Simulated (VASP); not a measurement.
# Zn3Pb (P6_3/mmc) in VASP: relaxation of cell and atoms with r2SCAN

Aim: the relaxation of cell and atoms of Zn3Pb with r2SCAN.

Program: VASP 6.6.1. These are calculated values, not measurements. Logs are shortened: lines on timing, memory, paths and dates and some standing lists are left out, and cuts for length are marked.

### Step 1. The cell of the first run

Symmetry: P6_3/mmc, No. 194, hexagonal system. The conventional cell has a = 5.796 Å, b = 5.796 Å, c = 4.609 Å, α = 90.00°, β = 90.00°, γ = 120.00°. Within 3.8 Å of Pb (site symmetry -6m2) lie 12 Zn at 2.89 to 2.90 Å. Zn (site symmetry mm2) has 8 Zn at 2.77 to 3.03 Å and 4 Pb at 2.89 to 2.90 Å within 3.7 Å.

### Step 2. Relaxation of cell and atoms, r2SCAN

POSCAR

```
Zn3Pb
1.0
    5.7960000000      0.0000000000      0.0000000000
   -2.8980000000      5.0194832400      0.0000000000
    0.0000000000      0.0000000000      4.6090000000
Pb Zn
2 6
Direct
    0.3333333330      0.6666666670      0.7500000000
    0.6666666670      0.3333333330      0.2500000000
    0.1593500050      0.3187000100      0.2500000000
    0.1593500050      0.8406499950      0.2500000000
    0.6812999900      0.8406499950      0.2500000000
    0.8406499950      0.6812999900      0.7500000000
    0.8406499950      0.1593500050      0.7500000000
    0.3187000100      0.1593500050      0.7500000000
```

INCAR.step1

```
SYSTEM = Zn3Pb
PREC     = Accurate       ! precision mode
ENCUT    = 600            ! plane-wave cutoff, eV
ISMEAR   = -1             ! smearing method
SIGMA    = 0.05           ! smearing width, eV
LREAL    = .False.        ! projectors in reciprocal space
LASPH    = .True.         ! aspherical terms in the spheres
NELM     = 100            ! most SCF steps
GGA      = PE             ! functional
ALGO     = Normal         ! electronic algorithm
EDIFF    = 1E-4           ! SCF threshold, eV
LWAVE    = .True.         ! write WAVECAR
LCHARG   = .False.        ! write CHGCAR
KPAR     = 4
```

INCAR.step2

```
SYSTEM = Zn3Pb
PREC     = Accurate       ! precision mode
ENCUT    = 600            ! plane-wave cutoff, eV
EDIFF    = 1E-7           ! SCF threshold, eV
ISMEAR   = -1             ! smearing method
SIGMA    = 0.05           ! smearing width, eV
LREAL    = .False.        ! projectors in reciprocal space
LASPH    = .True.         ! aspherical terms in the spheres
NELM     = 100            ! most SCF steps
ALGO     = Normal         ! electronic algorithm
ISIF     = 3              ! what is computed and relaxed
LWAVE    = .False.        ! write WAVECAR
LCHARG   = .False.        ! write CHGCAR
METAGGA  = R2SCAN         ! meta-GGA
LMIXTAU  = .True.       
IBRION   = 2              ! ionic algorithm
NSW      = 90             ! ionic steps
EDIFFG   = -0.015         ! ionic threshold
ISTART   = 1            
KPAR     = 4
```

KPOINTS

```
regular mesh
0
Gamma
  6 6 6
  0 0 0
```

Potentials or basis: VASP PAW PBE potentials, release 64 (Pb_d, Zn).

Command:

```
> cat potpaw_PBE.64/Pb_d/POTCAR potpaw_PBE.64/Zn/POTCAR > POTCAR
> cp INCAR.step1 INCAR
> mpirun -np 4 vasp_std > vasp.out
> cp INCAR.step2 INCAR
> mpirun -np 4 vasp_std > vasp.out
```

OUTCAR:

```text
SYSTEM = Zn3Pb
   PREC = Accurate
   ENCUT = 600
   EDIFF = 1E-7
   ISMEAR = -1
   LREAL = .False.
   LASPH = .True.
   NELM = 100
   ISIF = 3
   METAGGA = R2SCAN
   IBRION = 2
   NSW = 90
   EDIFFG = -0.015
   ISTART = 1

 ion  position               nearest neighbor table
   1  0.333  0.667  0.750-   4 2.89   4 2.89   3 2.89   3 2.89   5 2.89   5 2.89   8 2.90   6 2.90
                             7 2.90   7 2.90   8 2.90   6 2.90   2 4.06   2 4.06   2 4.06   2 4.06
   2  0.667  0.333  0.250-   7 2.89   7 2.89   6 2.89   6 2.89   8 2.89   8 2.89   5 2.90   3 2.90
                             4 2.90   4 2.90   5 2.90   3 2.90   1 4.06   1 4.06   1 4.06   1 4.06
   3  0.159  0.319  0.250-   4 2.77   5 2.77   7 2.81   8 2.81   7 2.81   8 2.81   1 2.89   1 2.89
                             2 2.90   2 2.90   4 3.03   5 3.03
   4  0.159  0.841  0.250-   3 2.77   5 2.77   8 2.81   8 2.81   6 2.81   6 2.81   1 2.89   1 2.89
                             2 2.90   2 2.90   3 3.03   5 3.03
   5  0.681  0.841  0.250-   3 2.77   4 2.77   7 2.81   7 2.81   6 2.81   6 2.81   1 2.89   1 2.89
                             2 2.90   2 2.90   3 3.03   4 3.03
   6  0.841  0.681  0.750-   7 2.77   8 2.77   4 2.81   5 2.81   4 2.81   5 2.81   2 2.89   2 2.89
                             1 2.90   1 2.90   7 3.03   8 3.03
   7  0.841  0.159  0.750-   6 2.77   8 2.77   5 2.81   5 2.81   3 2.81   3 2.81   2 2.89   2 2.89
                             1 2.90   1 2.90   6 3.03   8 3.03
   8  0.319  0.159  0.750-   6 2.77   7 2.77   4 2.81   4 2.81   3 2.81   3 2.81   2 2.89   2 2.89
                             1 2.90   1 2.90   6 3.03   7 3.03

  LATTYP: Found a hexagonal cell.
 ALAT       =     5.7960000000
 C/A-ratio  =     0.7952035887

  Lattice vectors:

 A1 = (   5.7960000000,   0.0000000000,   0.0000000000)
 A2 = (  -2.8980000000,   5.0194832400,   0.0000000000)
 A3 = (   0.0000000000,   0.0000000000,   4.6090000000)

Analysis of symmetry for initial positions (statically):
=====================================================================
 Subroutine PRICEL returns:
 Original cell was already a primitive cell.

 Routine SETGRP: Setting up the symmetry group for a
 hexagonal supercell.

 Subroutine GETGRP returns: Found 24 space group operations
 (whereof 12 operations were pure point group operations)
 out of a pool of 24 trial point group operations.

The static configuration has the point symmetry D_3d.
 The point group associated with its full space group is D_6h.

Analysis of symmetry for dynamics (positions and initial velocities):
=====================================================================
 Subroutine PRICEL returns:
 Original cell was already a primitive cell.

 Routine SETGRP: Setting up the symmetry group for a
 hexagonal supercell.

 Subroutine GETGRP returns: Found 24 space group operations
 (whereof 12 operations were pure point group operations)
 out of a pool of 24 trial point group operations.

The dynamic configuration has the point symmetry D_3d.
 The point group associated with its full space group is D_6h.

 Subroutine INISYM returns: Found 24 space group operations
 (whereof 12 operations are pure point group operations),
 and found     1 'primitive' translations

----------------------------------------------------------------------------------------

                                     Primitive cell

  volume of cell :     134.0893

  direct lattice vectors                    reciprocal lattice vectors
     5.796000000  0.000000000  0.000000000     0.172532781  0.099611848  0.000000000
    -2.898000000  5.019483240  0.000000000     0.000000000  0.199223695  0.000000000
     0.000000000  0.000000000  4.609000000     0.000000000  0.000000000  0.216966804

  length of vectors
     5.796000000  5.796000000  4.609000000     0.199223695  0.199223695  0.216966804

  position of ions in fractional coordinates (direct lattice)
     0.333333333  0.666666667  0.750000000
     0.666666667  0.333333333  0.250000000
     0.159350005  0.318700010  0.250000000
     0.159350005  0.840649995  0.250000000
     0.681299990  0.840649995  0.250000000
     0.840649995  0.681299990  0.750000000
     0.840649995  0.159350005  0.750000000
     0.318700010  0.159350005  0.750000000

  ion indices of the primitive-cell ions
   primitive index   ion index
                 1           1
                 2           2
                 3           3
                 4           4
                 5           5
                 6           6
                 7           7
                 8           8

----------------------------------------------------------------------------------------

 KPOINTS: regular mesh

Automatic generation of k-mesh.
 Grid dimensions read from file:
 generate k-points for:    6    6    6

 Generating k-lattice:

  Cartesian coordinates                     Fractional coordinates (reciprocal lattice)
     0.028755464  0.016601975  0.000000000     0.166666667 -0.000000000  0.000000000
     0.000000000  0.033203949  0.000000000     0.000000000  0.166666667  0.000000000
     0.000000000  0.000000000  0.036161134     0.000000000  0.000000000  0.166666667

  Length of vectors
     0.033203949  0.033203949  0.036161134

  Shift w.r.t. Gamma in fractional coordinates (k-lattice)
     0.000000000  0.000000000  0.000000000

 Subroutine IBZKPT returns following result:
 ===========================================

 Found     28 irreducible k-points:

 Following reciprocal coordinates:
            Coordinates               Weight
  0.000000  0.000000  0.000000      1.000000
  0.166667  0.000000  0.000000      6.000000
  0.333333  0.000000  0.000000      6.000000
  0.500000  0.000000  0.000000      3.000000
  0.166667  0.166667  0.000000      6.000000
  0.333333  0.166667  0.000000     12.000000
[... 16 lines left out ...]
  0.166667  0.000000  0.500000      6.000000
  0.333333  0.000000  0.500000      6.000000
 [... further k-points ...]
   k-points           NKPTS =     28   k-points in BZ     NKDIM =     28   number of bands    NBANDS=     60
   number of dos      NEDOS =    301   number of ions     NIONS =      8
   total plane-waves  NPLWV =  92160
   dimension x,y,z NGX =    48 NGY =   48 NGZ =   40
   dimension x,y,z NGXF=    96 NGYF=   96 NGZF=   80
   ions per type =               2   6
   NGX,Y,Z   is equivalent  to a cutoff of  13.77, 13.77, 14.43 a.u.
   NGXF,Y,Z  is equivalent  to a cutoff of  27.54, 27.54, 28.86 a.u.
 SYSTEM =  Zn3Pb
   PREC   = accura    normal or accurate (medium, high low for compatibility)
   ISTART =      1    job   : 0-new  1-cont  2-samecut
   ICHARG =      0    charge: 1-file 2-atom 10-const
   ISPIN  =      1    spin polarized calculation?
   LNONCOLLINEAR =      F non collinear calculations
   LSORBIT =      F    spin-orbit coupling
   LASPH  =      T    aspherical Exc in radial PAW
   ENCUT  =  600.0 eV  44.10 Ry    6.64 a.u.  11.58 11.58  9.21*2*pi/ulx,y,z
   NELM   =    100;   NELMIN=  2; NELMDL=  0     # of ELM steps
   EDIFF  = 0.1E-06   stopping-criterion for ELM
   LREAL  =      F    real-space projection
   EDIFFG = -.1E-01   stopping-criterion for IOM
   NSW    =     90    number of steps for IOM
   IBRION =      2    ionic relax: 0-MD 1-quasi-New 2-CG
   NFREE  =      1    steps in history (QN), initial steepest desc. (CG)
   ISIF   =      3    stress and relaxation
   ISYM   =      2    0-nonsym 1-usesym 2-fastsym
   POTIM  = 0.5000    time-step for ionic-motion
   TEBEG  =    0.0;   TEEND  =   0.0 temperature during run
   PSTRESS=    0.0 pullay stress
   NELECT =     100.0000    total number of electrons
   NUPDOWN=      -1.0000    fix difference up-down
   EMIN   =  10.00;   EMAX   =-10.00  energy-range for DOS
   EFERMI =   0.00;   METHOD = LEGACY
   ISMEAR =    -1;   SIGMA  =   0.05  broadening in eV -4-tet -1-fermi 0-gaus
   EFERMI_NEDOS =   21; number of points for ismear=-14 and -15
   IALGO  =     38    algorithm
   IMIX   =      4    mixing-type and parameters
     AMIX     =   0.40;   BMIX     =  1.00
     AMIX_MAG =   1.60;   BMIX_MAG =  1.00
  volume/ion in A,a.u.               =      16.76       113.11
  Fermi-wavevector in a.u.,A,eV,Ry     =   1.484602  2.805492 29.987840  2.204044
  Thomas-Fermi vector in A             =   2.598119
   LORBIT       =      0    0 simple, 1 ext, 2 COOP (PROOUT), +10 PAW based schemes
   METAGGA = R2SCAN    functional components
   LHFCALC =     F    Hartree Fock is set to
   AEXX    =    0.0000 exact exchange contribution
   IVDW    =     0    specifies the selected vdW correction
   LEPSILON=     F    determine dielectric tensor
   LRPA    =     F    only Hartree local field effects (RPA)
 conjugate gradient relaxation of ions
 non-spin polarized calculation
  energy-cutoff  :      600.00
  volume of cell :      134.09
 maximum number of plane-waves:      4554
 NGX is ok and might be reduce to    48
   NGX = 23   NGY = 23   NGZ = 19

--------------------------------------- Ionic step        1  -------------------------------------------

 number of electron      99.9999977 magnetization

 Free energy of the ion-electron system (eV)
  ---------------------------------------------------
  ext. energy  EPLUGINS =         0.00000000
  ---------------------------------------------------
  free energy    TOTEN  =      -163.14021058 eV

  energy without entropy =     -163.10979549  energy(sigma->0) =     -163.12500303

 E-fermi :   6.0876     XC(G=0): -12.7530

 val. band max:        6.0829910048   @ k =   0.1667   0.1667   0.0000
 cond. band min:       6.1026211150   @ k =   0.3333   0.1667   0.0000
 fundamental gap:      0.0196301101
 Fermi energy:         6.0876361545

 k-point     1 :       0.0000    0.0000    0.0000
  band No.  band energies     occupation
      1     -11.9682      2.00000
      2     -11.9324      2.00000
      3     -11.9324      2.00000
      4     -11.9287      2.00000
      5     -11.9287      2.00000
      6     -11.9283      2.00000
[... 1622 lines left out ...]
  FREE ENERGIE OF THE ION-ELECTRON SYSTEM (eV)
  ---------------------------------------------------
  free  energy   TOTEN  =      -163.8296644753 eV

  energy  without entropy=     -163.7954616376  energy(sigma->0) =     -163.81256306

[... ionic steps 4 to 24 ...]

--------------------------------------- Ionic step       25  -------------------------------------------

 number of electron     100.0000055 magnetization

------------------------ aborting loop because EDIFF is reached ----------------------------------------

  FORCE on cell =-STRESS in cart. coord.  units (eV):
  Direction    XX          YY          ZZ          XY          YZ          ZX
  --------------------------------------------------------------------------------------
  -------------------------------------------------------------------------------------
  Total       -0.1381952     -0.1381952      0.1120983      0.0000000      0.0000000      0.0000000
  in kB       -1.3934277     -1.3934277      1.1302910      0.0000000      0.0000000      0.0000000
  external PRESSURE =      -0.5521882 kB  Pullay stress =       0.0000000 kB
[... 69 lines left out ...]
  energy  without entropy=     -164.5948535632  energy(sigma->0) =     -164.60166681

--------------------------------------- Ionic step       27  -------------------------------------------

 number of electron     100.0000048 magnetization

 Free energy of the ion-electron system (eV)
  ---------------------------------------------------
  ext. energy  EPLUGINS =         0.00000000
  ---------------------------------------------------
  free energy    TOTEN  =      -164.60867379 eV

  energy without entropy =     -164.59512008  energy(sigma->0) =     -164.60189693

 E-fermi :   4.2939     XC(G=0): -11.6478

 val. band max:        4.2881322193   @ k =   0.3333   0.3333   0.3333
 cond. band min:       4.3637771457   @ k =   0.1667   0.0000   0.3333
 fundamental gap:      0.0756449264
 Fermi energy:         4.2939128899

 k-point     1 :       0.0000    0.0000    0.0000
  band No.  band energies     occupation
      1     -13.2644      2.00000
      2     -13.2644      2.00000
      3     -13.2636      2.00000
      4     -13.2636      2.00000
      5     -13.2529      2.00000
      6     -13.2439      2.00000
[... 1538 lines left out ...]
  FREE ENERGIE OF THE ION-ELECTRON SYSTEM (eV)
  ---------------------------------------------------
  free  energy   TOTEN  =      -164.6086737862 eV

  energy  without entropy=     -164.5951200824  energy(sigma->0) =     -164.60189693

 reached required accuracy - stopping structural energy minimisation
```

Wall time 51 min (4 MPI ranks of Intel Xeon 6975P-C (Granite Rapids), shared host); peak memory 0.48 GiB.

Results:

- Free energy: -164.6087 eV
- Relaxed volume: 19.83 Å³/atom
- Relaxed cell: a = 6.627 Å, b = 6.627 Å, c = 4.171 Å, α = 90.00°, β = 90.00°, γ = 120.00°
- Space group after relaxing (to 0.05 Å): P6_3/mmc (No. 194)
- Energy gained by relaxing: 183.6 meV/atom
- Ionic steps: 27
- Pressure after relaxing: 0.0 GPa
- Largest force after relaxing: 0.011 eV/Å
- Band gap on the k mesh: zero (band 50 reaches 6.94 eV, above the bottom of band 51 at 3.21 eV)

Forces on the atoms (eV/Å):
```
Pb   0.000  0.000  0.000
Pb   0.000  0.000  0.000
Zn   0.000 -0.011  0.000
Zn  -0.010  0.005  0.000
Zn   0.010  0.005  0.000
Zn   0.000  0.011  0.000
Zn   0.010 -0.005  0.000
Zn  -0.010 -0.005  0.000
```

The path:
```tsv
step	energy change (eV)	largest force (eV/Å)	pressure (GPa)	volume (Å³)
1	0.0000	0.5628	11.44	134.09
2	-0.6775	0.3747	-1.45	158.68
3	-0.6895	0.3899	-0.29	155.22
4	-0.6894	0.3881	-0.44	155.67
5	-0.7375	0.3439	-0.38	155.40
6	-0.8723	0.2036	0.00	154.59
7	-0.9304	0.4238	2.08	152.89
8	-0.9579	0.1060	0.92	153.66
9	-0.9920	0.1215	0.83	154.18
10	-1.0971	0.2183	0.62	155.65
11	-1.2230	0.5466	0.82	158.20
12	-0.5215	1.6309	5.30	161.62
13	-1.2129	0.6977	1.13	158.71
14	-1.2977	0.6244	0.64	160.72
15	-1.3199	0.5942	0.39	162.20
16	-1.3593	0.4840	0.02	162.36
17	-1.4298	0.2057	-1.01	162.84
18	-1.3829	0.1999	-2.30	163.76
19	-1.4351	0.0059	-1.55	163.17
20	-1.4647	0.0138	-0.37	159.41
21	-1.4667	0.0180	-0.06	158.48
22	-1.4668	0.0194	0.02	158.26
23	-1.4677	0.0180	0.00	158.45
24	-1.4681	0.0171	-0.02	158.60
25	-1.4683	0.0153	-0.06	158.90
26	-1.4683	0.0164	-0.04	158.74
27	-1.4685	0.0110	0.01	158.65
```

Final structure:
```
Pb Zn
1.0
     6.62728    0.00000    0.00000
    -3.31364    5.73939    0.00000
     0.00000    0.00000    4.17096
Pb Zn
2 6
Direct
  0.33333 0.66667 0.75000
  0.66667 0.33333 0.25000
  0.13844 0.27689 0.25000
  0.13844 0.86156 0.25000
  0.72311 0.86156 0.25000
  0.86156 0.72311 0.75000
  0.86156 0.13844 0.75000
  0.27689 0.13844 0.75000
```

Caveat: the volume moved by over 15 % at a fixed basis, so the end points are rough; the PAW data sets were made with another functional, which shifts forces and pressure a little; spin-orbit coupling is left out, which moves the levels of the heavy elements.
